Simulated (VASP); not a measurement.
```yaml
crystal:
  lattice:
    - [3.94530, 0.00000, 0.00000]
    - [0.00000, 3.94530, 0.00000]
    - [0.00000, 0.00000, 3.94530]
  atoms:
    - { symbol: Ti, position: [0.00000, 0.00000, 0.00000] }
    - { symbol: Pt, position: [0.00000, 0.50000, 0.53802] }
    - { symbol: Pt, position: [0.50000, 0.00000, 0.50000] }
    - { symbol: Pt, position: [0.50000, 0.50000, 0.00000] }
```

These are PBE GGA, VASP's PBE PAW potentials (set 64) (plane waves; VASP) values and carry that method's errors. Settings: 480 eV cut-off, 8×8×8 Γ-centred mesh, first-order Methfessel-Paxton smearing of 0.10 eV, potentials Ti_sv Pt.

Unless said otherwise, spin-orbit coupling is left out, though it shifts the bands of the heavy elements here.

Q: What does the run give for the energy per atom (σ→0), pressure, largest force, band gap (on the k-mesh) with the smallest direct gap where there is one?

A: 
```yaml
band gap (on the k-mesh): none (metal, semimetal or under 0.01 eV)
energy per atom (σ→0): -7367 meV/atom
pressure: 1.42 GPa
largest_force: 1.171 eV/Å
```

Only differences to runs with the same potentials and settings are physical.

The compound is Pt3Ti in the L1_2 structure. This cell was strained or had an atom moved on purpose.
